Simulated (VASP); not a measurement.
PmTe:

```
Pm Te
1.0
     3.76291    0.00000    0.00000
     0.00000    3.76291    0.00000
     0.00000    0.00000    3.76291
Pm Te
1 1
Direct
  0.00000 0.00000 0.00000
  0.50000 0.50000 0.50000
```

The cell comes from a database or a generator and needn't be the stable form of this composition.

Base run:

| Quantity | Value |
| --- | --- |
| Program | VASP 6.6.1 |
| Functional | PBEsol |
| Potentials or basis | VASP PAW PBE potentials, release 64 (Pm, Te) |
| Cutoff | 520 eV |
| k mesh | 5 × 5 × 5 |
| Occupations | gaussian, width 0.05 eV |
| Spin | collinear spin, zero start |
| Starting moments | [0.0, 0.0] μB |

Its results: band gap on the k mesh none (metal or under the smearing width); pressure 0.2 GPa; net moment -0.06 μB per cell.

**Question.** The run is repeated on the same cell with these changes: functional from PBEsol to LDA; hubbard terms from none to Pm f U = 3 eV. What comes out?

**Answer.** Band gap on the k mesh none (metal or under the smearing width); pressure -0.5 GPa; net moment 0.00 μB per cell.

Several settings changed at once, so the effect can't be laid on one alone.

Caveats: the magnetic or orbital state may not be the lowest; the PAW data sets were made with another functional, which shifts forces and pressure a little; spin-orbit coupling is left out, which moves the levels of the heavy elements; without U or exact exchange the f levels are misplaced, which can close gaps and shift moments and volumes (some runs); the U is typed as a test and isn't derived for this compound (some runs).

Not every run made on this cell is shown here.

Wall times with 2 atoms in the input: LDA+U single point, 41 s on one MPI rank of Intel Xeon Platinum 8375C (Ice Lake); PBEsol single point, 2.8 min on one MPI rank of Intel Xeon Platinum 8259CL (Skylake/Cascade Lake). Launch command: `mpirun -np 1 vasp_std > vasp.out`. The times give a sense of scale, and aren't a controlled comparison. The hosts were shared with other jobs, which can slow a run.
